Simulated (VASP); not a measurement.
# HC64 (a cell with a defect) in VASP: settings compared

The runs below take HC64 (a cell with a defect) through single point, with LDA, PBE, r2SCAN.

All numbers are computed with VASP 6.6.1; they aren't measurements. Logs are shortened: lines on timing, memory, paths and dates and some standing lists are left out, and cuts for length are marked.

## (1) The cell of the first run

The cell holds a defect, 65 atoms: a = 7.108 Å, b = 7.108 Å, c = 7.108 Å, α = 90.00°, β = 90.00°, γ = 90.00°.

## (2) Single point, LDA

INCAR

```
SYSTEM = HC64
  ALGO = Normal
  EDIFF = 1E-6
  ENCUT = 520
  GGA_COMPAT = .FALSE.
  ISIF = 2
  ISMEAR = -1
  ISYM = 0
  LASPH = .TRUE.
  LCHARG = .TRUE.
  LELF = .TRUE.
  LREAL = Auto
  LVHAR = .TRUE.
  LWAVE = .FALSE.
  NBANDS = 166
  NELECT = 256.0
  NELM = 120
  PREC = Accurate
  SIGMA = 0.05
```

KPOINTS

```
Automatic mesh
0
Gamma
  1 1 1
  0.25 0.25 0.25
```

POSCAR

```
HC64
1.0
    7.1076060000      0.0000000000      0.0000000000
    0.0000000000      7.1076060000      0.0000000000
    0.0000000000      0.0000000000      7.1076060000
C H
64 1
Direct
    0.9998500000      0.9968340000      0.9998240000
    0.0005980000      0.9980310000      0.5005250000
    0.9985590000      0.4966740000      0.9984980000
    0.9998640000      0.4977450000      0.4992560000
    0.5003990000      0.9981540000      0.0008430000
    0.5010620000      0.9993790000      0.5011610000
    0.4999140000      0.4979270000      0.9998100000
    0.5081020000      0.5004460000      0.5072580000
    0.1245620000      0.1211530000      0.1244240000
    0.1255890000      0.1232160000      0.6256720000
    0.1233290000      0.6241160000      0.1234660000
    0.1267410000      0.6227720000      0.6252540000
    0.6251660000      0.1233870000      0.1259250000
    0.6260540000      0.1238050000      0.6259800000
    0.6256840000      0.6224310000      0.1259020000
    0.6300830000      0.6253790000      0.6301240000
    0.2490010000      0.2449090000      0.9972360000
    0.2500750000      0.2471620000      0.4994960000
    0.2507990000      0.7478910000      0.0001460000
    0.2515110000      0.7525100000      0.5039940000
    0.7494970000      0.2475030000      0.0000310000
    0.7503760000      0.2480470000      0.5005580000
    0.7505760000      0.7478140000      0.0008830000
    0.7522350000      0.7488940000      0.5014810000
    0.3745560000      0.3695180000      0.1209640000
    0.3760760000      0.3741540000      0.6265310000
    0.3753270000      0.8735050000      0.1257910000
    0.3771420000      0.8763360000      0.6286490000
    0.8739420000      0.3721810000      0.1247940000
    0.8757850000      0.3730940000      0.6255920000
    0.8755530000      0.8727920000      0.1258290000
    0.8766680000      0.8736290000      0.6261510000
    0.2502220000      0.9978840000      0.2501310000
    0.2504320000      0.9985420000      0.7510220000
    0.2330690000      0.4814010000      0.2304080000
    0.2506160000      0.4981090000      0.7504390000
    0.7501850000      0.9978850000      0.2504220000
    0.7507290000      0.9981570000      0.7507070000
    0.7504510000      0.4979490000      0.2503060000
    0.7519520000      0.4978380000      0.7518610000
    0.3755290000      0.1231580000      0.3755390000
    0.3757270000      0.1225520000      0.8750630000
    0.3929420000      0.6433490000      0.3922030000
    0.3759040000      0.6235170000      0.8757510000
    0.8742230000      0.1218150000      0.3757880000
    0.8754110000      0.1229500000      0.8754990000
    0.8756950000      0.6233790000      0.3757170000
    0.8759750000      0.6232410000      0.8757870000
    0.9960980000      0.2435720000      0.2483030000
    0.0000930000      0.2476730000      0.7498110000
    0.0004230000      0.7478320000      0.2511710000
    0.0009840000      0.7477350000      0.7502440000
    0.4994030000      0.2483300000      0.2508220000
    0.5005930000      0.2479250000      0.7504440000
    0.5028440000      0.7501930000      0.2496570000
    0.5015680000      0.7492240000      0.7524910000
    0.1181320000      0.3665510000      0.3732100000
    0.1250920000      0.3724780000      0.8742360000
    0.1262120000      0.8738630000      0.3756700000
    0.1257340000      0.8728180000      0.8754820000
    0.6263290000      0.3744000000      0.3759280000
    0.6255800000      0.3730850000      0.8756430000
    0.6276160000      0.8751780000      0.3770180000
    0.6262770000      0.8738190000      0.8768290000
    0.3149650000      0.5009690000      0.3710870000
```

Potentials or basis: VASP PAW LDA potentials, release 64 (C, H).

Command:

```bash
> cat potpaw_LDA.64/C/POTCAR potpaw_LDA.64/H/POTCAR > POTCAR
> mpirun -np 1 vasp_std > vasp.out
```

OUTCAR:

```text
SYSTEM = HC64
   EDIFF = 1E-6
   ENCUT = 520
   ISIF = 2
   ISMEAR = -1
   ISYM = 0
   LASPH = .TRUE.
   LREAL = Auto
   NELECT = 256.0
   NELM = 120
   PREC = Accurate

 ion  position               nearest neighbor table
   1  1.000  0.997  1.000-   9 1.53  60 1.54  31 1.54  46 1.54
   2  0.001  0.998  0.501-  32 1.53  59 1.54  45 1.54  10 1.54
   3  0.999  0.497  0.998-  48 1.53  58 1.54  29 1.54  11 1.55
   4  1.000  0.498  0.499-  47 1.53  30 1.54  57 1.54  12 1.55
   5  0.500  0.998  0.001-  64 1.54  27 1.54  42 1.54  13 1.54
   6  0.501  0.999  0.501-  14 1.54  28 1.54  63 1.54  41 1.54
[... 26 lines left out ...]
  33  0.250  0.998  0.250-  59 1.53  27 1.53   9 1.54  41 1.54
  34  0.250  0.999  0.751-  28 1.52  42 1.53  10 1.54  60 1.54
  35  0.233  0.481  0.230-  65 1.17  11 1.49  25 1.50  57 1.54  43 1.98
  36  0.251  0.498  0.750-  26 1.53  12 1.53  58 1.54  44 1.54
  37  0.750  0.998  0.250-  63 1.53  45 1.53  13 1.54  31 1.54
  38  0.751  0.998  0.751-  46 1.54  64 1.54  32 1.54  14 1.54
  39  0.750  0.498  0.250-  61 1.53  15 1.53  29 1.54  47 1.54
  40  0.752  0.498  0.752-  16 1.52  48 1.53  30 1.54  62 1.54
  41  0.376  0.123  0.376-  18 1.53  53 1.53   6 1.54  33 1.54
  42  0.376  0.123  0.875-  17 1.52  34 1.53   5 1.54  54 1.54
  43  0.393  0.643  0.392-  65 1.16  55 1.49  20 1.50   8 1.54  35 1.98
  44  0.376  0.624  0.876-   7 1.53  19 1.53  56 1.54  36 1.54
  45  0.874  0.122  0.376-  49 1.52  37 1.53  22 1.54   2 1.54
  46  0.875  0.123  0.875-  38 1.54   1 1.54  21 1.54  50 1.54
  47  0.876  0.623  0.376-   4 1.53  51 1.53  24 1.54  39 1.54
  48  0.876  0.623  0.876-   3 1.53  40 1.53  52 1.54  23 1.54
  49  0.996  0.244  0.248-  57 1.52  45 1.52  29 1.54   9 1.54
[... 13 lines left out ...]
  63  0.628  0.875  0.377-  37 1.53   6 1.54  24 1.54  55 1.55
  64  0.626  0.874  0.877-  56 1.53   5 1.54  23 1.54  38 1.54
  65  0.315  0.501  0.371-  43 1.16  35 1.17

IMPORTANT INFORMATION: All symmetrisations will be switched off!
NOSYMM: (Re-)initialisation of all symmetry stuff for point group C_1.

----------------------------------------------------------------------------------------

                                     Primitive cell

  volume of cell :     359.0625

  direct lattice vectors                    reciprocal lattice vectors
     7.107606000  0.000000000  0.000000000     0.140694349  0.000000000  0.000000000
     0.000000000  7.107606000  0.000000000     0.000000000  0.140694349  0.000000000
     0.000000000  0.000000000  7.107606000     0.000000000  0.000000000  0.140694349

  length of vectors
     7.107606000  7.107606000  7.107606000     0.140694349  0.140694349  0.140694349

  position of ions in fractional coordinates (direct lattice)
     0.999850000  0.996834000  0.999824000
     0.000598000  0.998031000  0.500525000
     0.998559000  0.496674000  0.998498000
     0.999864000  0.497745000  0.499256000
     0.500399000  0.998154000  0.000843000
     0.501062000  0.999379000  0.501161000
[... 57 lines left out ...]
     0.626277000  0.873819000  0.876829000
     0.314965000  0.500969000  0.371087000

  ion indices of the primitive-cell ions
   primitive index   ion index
                 1           1
                 2           2
                 3           3
                 4           4
                 5           5
                 6           6
[... 57 lines left out ...]
                64          64
                65          65

----------------------------------------------------------------------------------------

 KPOINTS: Automatic mesh

Automatic generation of k-mesh.
 Grid dimensions read from file:
 generate k-points for:    1    1    1

 Generating k-lattice:

  Cartesian coordinates                     Fractional coordinates (reciprocal lattice)
     0.140694349  0.000000000  0.000000000     1.000000000  0.000000000  0.000000000
     0.000000000  0.140694349  0.000000000     0.000000000  1.000000000  0.000000000
     0.000000000  0.000000000  0.140694349     0.000000000  0.000000000  1.000000000

  Length of vectors
     0.140694349  0.140694349  0.140694349

  Shift w.r.t. Gamma in fractional coordinates (k-lattice)
     0.250000000  0.250000000  0.250000000

 Subroutine IBZKPT returns following result:
 ===========================================

 Found      4 irreducible k-points:

 Following reciprocal coordinates:
            Coordinates               Weight
  0.250000  0.250000  0.250000      2.000000
 -0.250000  0.250000  0.250000      2.000000
 -0.250000 -0.250000  0.250000      2.000000
  0.250000 -0.250000  0.250000      2.000000
   k-points           NKPTS =      4   k-points in BZ     NKDIM =      4   number of bands    NBANDS=    166
   number of dos      NEDOS =    301   number of ions     NIONS =     65
   total plane-waves  NPLWV = 157464
   dimension x,y,z NGX =    54 NGY =   54 NGZ =   54
   dimension x,y,z NGXF=   108 NGYF=  108 NGZF=  108
   ions per type =              64   1
   NGX,Y,Z   is equivalent  to a cutoff of  12.63, 12.63, 12.63 a.u.
   NGXF,Y,Z  is equivalent  to a cutoff of  25.26, 25.26, 25.26 a.u.
 SYSTEM =  HC64
   PREC   = accura    normal or accurate (medium, high low for compatibility)
   ISTART =      0    job   : 0-new  1-cont  2-samecut
   ICHARG =      2    charge: 1-file 2-atom 10-const
   ISPIN  =      1    spin polarized calculation?
   LNONCOLLINEAR =      F non collinear calculations
   LSORBIT =      F    spin-orbit coupling
   LASPH  =      T    aspherical Exc in radial PAW
   ENCUT  =  520.0 eV  38.22 Ry    6.18 a.u.  13.22 13.22 13.22*2*pi/ulx,y,z
   NELM   =    120;   NELMIN=  2; NELMDL= -5     # of ELM steps
   EDIFF  = 0.1E-05   stopping-criterion for ELM
   LREAL  =      T    real-space projection
   EDIFFG = 0.1E-04   stopping-criterion for IOM
   NSW    =      0    number of steps for IOM
   IBRION =     -1    ionic relax: 0-MD 1-quasi-New 2-CG
   NFREE  =      0    steps in history (QN), initial steepest desc. (CG)
   ISIF   =      2    stress and relaxation
   ISYM   =      0    0-nonsym 1-usesym 2-fastsym
   POTIM  = 0.5000    time-step for ionic-motion
   TEBEG  =    0.0;   TEEND  =   0.0 temperature during run
   PSTRESS=    0.0 pullay stress
   NELECT =     256.0000    total number of electrons
   NUPDOWN=      -1.0000    fix difference up-down
   EMIN   =  10.00;   EMAX   =-10.00  energy-range for DOS
   EFERMI =   0.00;   METHOD = LEGACY
   ISMEAR =    -1;   SIGMA  =   0.05  broadening in eV -4-tet -1-fermi 0-gaus
   EFERMI_NEDOS =   21; number of points for ismear=-14 and -15
   IALGO  =     38    algorithm
   IMIX   =      4    mixing-type and parameters
     AMIX     =   0.40;   BMIX     =  1.00
     AMIX_MAG =   1.60;   BMIX_MAG =  1.00
  volume/ion in A,a.u.               =       5.52        37.28
  Fermi-wavevector in a.u.,A,eV,Ry     =   1.462508  2.763739 29.101890  2.138929
  Thomas-Fermi vector in A             =   2.578713
   LORBIT       =      0    0 simple, 1 ext, 2 COOP (PROOUT), +10 PAW based schemes
   GGA     = CA    functional components
   LHFCALC =     F    Hartree Fock is set to
   AEXX    =    0.0000 exact exchange contribution
   IVDW    =     0    specifies the selected vdW correction
   LEPSILON=     F    determine dielectric tensor
   LRPA    =     F    only Hartree local field effects (RPA)
 non-spin polarized calculation
  energy-cutoff  :      520.00
  volume of cell :      359.06
 maximum number of plane-waves:      9651
 NGX is ok and might be reduce to    54
   NGX = 27   NGY = 27   NGZ = 27

 number of electron     256.0000002 magnetization

 Free energy of the ion-electron system (eV)
  ---------------------------------------------------
  ext. energy  EPLUGINS =         0.00000000
  ---------------------------------------------------
  free energy    TOTEN  =      -657.90699153 eV

  energy without entropy =     -657.90699153  energy(sigma->0) =     -657.90699153

 E-fermi :  10.5045     XC(G=0): -13.5523

 val. band max:        9.3255323852   @ k =  -0.2500   0.2500   0.2500
 cond. band min:      12.1737246897   @ k =   0.2500  -0.2500   0.2500
 fundamental gap:      2.8481923045
 Fermi energy:        10.5044997889

 k-point     1 :       0.2500    0.2500    0.2500
  band No.  band energies     occupation
      1     -11.2841      2.00000
      2     -10.3439      2.00000
      3      -9.9412      2.00000
      4      -9.9271      2.00000
      5      -9.0728      2.00000
      6      -8.8102      2.00000
[... 132 lines left out ...]
    139      16.2128      0.00000
    140      16.3338      0.00000

 k-point     2 :      -0.2500    0.2500    0.2500
  band No.  band energies     occupation
      1     -11.2914      2.00000
      2     -10.2434      2.00000
      3     -10.0443      2.00000
      4      -9.9395      2.00000
      5      -9.0192      2.00000
      6      -8.8921      2.00000
[... 132 lines left out ...]
    139      16.3007      0.00000
    140      16.4297      0.00000

 k-point     3 :      -0.2500   -0.2500    0.2500
  band No.  band energies     occupation
      1     -11.2904      2.00000
      2     -10.2560      2.00000
      3     -10.0411      2.00000
      4      -9.9303      2.00000
      5      -9.0231      2.00000
      6      -8.8875      2.00000
[... 132 lines left out ...]
    139      16.2704      0.00000
    140      16.4202      0.00000

 k-point     4 :       0.2500   -0.2500    0.2500
  band No.  band energies     occupation
      1     -11.2904      2.00000
      2     -10.2566      2.00000
      3     -10.0411      2.00000
      4      -9.9296      2.00000
      5      -9.0237      2.00000
      6      -8.8872      2.00000
[... 132 lines left out ...]
    139      16.2703      0.00000
    140      16.4215      0.00000
 [bands above 140 left out]

------------------------ aborting loop because EDIFF is reached ----------------------------------------

  FORCE on cell =-STRESS in cart. coord.  units (eV):
  Direction    XX          YY          ZZ          XY          YZ          ZX
  --------------------------------------------------------------------------------------
  -------------------------------------------------------------------------------------
  Total      -20.3659769    -20.4686426    -20.4352865      4.5347666      4.2751067      4.5903285
  in kB      -90.8752867    -91.3333925    -91.1845536     20.2346400     19.0760083     20.4825638
  external PRESSURE =     -91.1310776 kB  Pullay stress =       0.0000000 kB

 VOLUME and BASIS-vectors are now :
 -----------------------------------------------------------------------------
  energy-cutoff  :      520.00
  volume of cell :      359.06
      direct lattice vectors                 reciprocal lattice vectors
     7.107606000  0.000000000  0.000000000     0.140694349  0.000000000  0.000000000
     0.000000000  7.107606000  0.000000000     0.000000000  0.140694349  0.000000000
     0.000000000  0.000000000  7.107606000     0.000000000  0.000000000  0.140694349

 POSITION                                       TOTAL-FORCE (eV/Angst)
 -----------------------------------------------------------------------------------
      7.10654      7.08510      7.10636         0.068868      0.051481      0.055925
      0.00425      7.09361      3.55753         0.050385      0.065493      0.070801
      7.09736      3.53016      7.09693         0.069382      0.118813      0.073904
      7.10664      3.53778      3.54851         0.054331      0.062305      0.059949
      3.55664      7.09449      0.00599         0.071026      0.072168      0.047572
      3.56135      7.10319      3.56205         0.061429      0.052663      0.055582
[... 57 lines left out ...]
      4.45133      6.21076      6.23216        -0.072251     -0.055517     -0.051537
      2.23865      3.56069      2.63754        -0.011285      0.021376     -0.036171
 -----------------------------------------------------------------------------------
    total drift:                                0.010151      0.080357      0.007500

  FREE ENERGIE OF THE ION-ELECTRON SYSTEM (eV)
  ---------------------------------------------------
  free  energy   TOTEN  =      -657.9069915338 eV

  energy  without entropy=     -657.9069915337  energy(sigma->0) =     -657.90699153
```

It took 15 min on 1 thread of Intel Xeon 8259CL, shared host; peak memory 0.38 GiB.

Results:

```yaml
Free_energy: -657.9070 eV
Largest_force: 0.279 eV/Å
```

Forces in eV/Å, atoms in the order of the input:
```
C    0.069  0.051  0.056
C    0.050  0.065  0.071
C    0.069  0.119  0.074
C    0.054  0.062  0.060
C    0.071  0.072  0.048
C    0.061  0.053  0.056
C    0.071  0.080  0.059
C    0.063  0.090  0.043
C   -0.064 -0.039 -0.073
C   -0.071 -0.058 -0.058
C   -0.102 -0.116 -0.101
C   -0.080 -0.055 -0.045
C   -0.060 -0.058 -0.066
C   -0.060 -0.047 -0.067
C   -0.054 -0.070 -0.077
C   -0.070 -0.111 -0.075
C    0.104  0.078  0.067
C    0.062  0.053  0.065
C    0.079  0.069  0.059
C    0.079  0.090  0.081
C    0.052  0.073  0.056
C    0.061  0.051  0.060
C    0.061  0.054  0.054
C    0.045  0.069  0.057
C   -0.081 -0.074 -0.083
C   -0.057 -0.069 -0.056
C   -0.070 -0.056 -0.075
C   -0.104 -0.074 -0.079
C   -0.047 -0.053 -0.076
C   -0.062 -0.057 -0.059
C   -0.066 -0.051 -0.062
C   -0.052 -0.052 -0.079
C    0.068  0.049  0.066
C    0.110  0.068  0.074
C    0.148  0.087  0.220
C    0.060  0.058  0.068
C    0.069  0.060  0.128
C    0.059  0.054  0.059
C    0.060  0.058  0.060
C    0.071  0.122  0.075
C   -0.051 -0.057 -0.053
C   -0.109 -0.065 -0.062
C   -0.138 -0.226 -0.077
C   -0.060 -0.070 -0.047
C   -0.063 -0.071 -0.118
C   -0.046 -0.055 -0.055
C   -0.047 -0.064 -0.060
C   -0.068 -0.129 -0.065
C    0.075  0.082  0.111
C    0.059  0.060  0.048
C    0.057  0.065  0.076
C    0.057  0.054  0.058
C    0.076  0.048  0.066
C    0.058  0.058  0.057
C    0.107  0.105  0.094
C    0.063  0.064  0.045
C   -0.061 -0.040 -0.088
C   -0.072 -0.059 -0.045
C   -0.079 -0.061 -0.064
C   -0.071 -0.048 -0.068
C   -0.063 -0.061 -0.058
C   -0.060 -0.061 -0.060
C   -0.077 -0.081 -0.132
C   -0.072 -0.056 -0.052
H   -0.011  0.021 -0.036
```

Caveat: the k points lie up to 0.88 Å⁻¹ apart; the cell carries a net charge on a neutralising background, which shifts energy and pressure; the cell is charged against a uniform background, so pressure and absolute levels hang on convention.

[end of part 1 of 2]
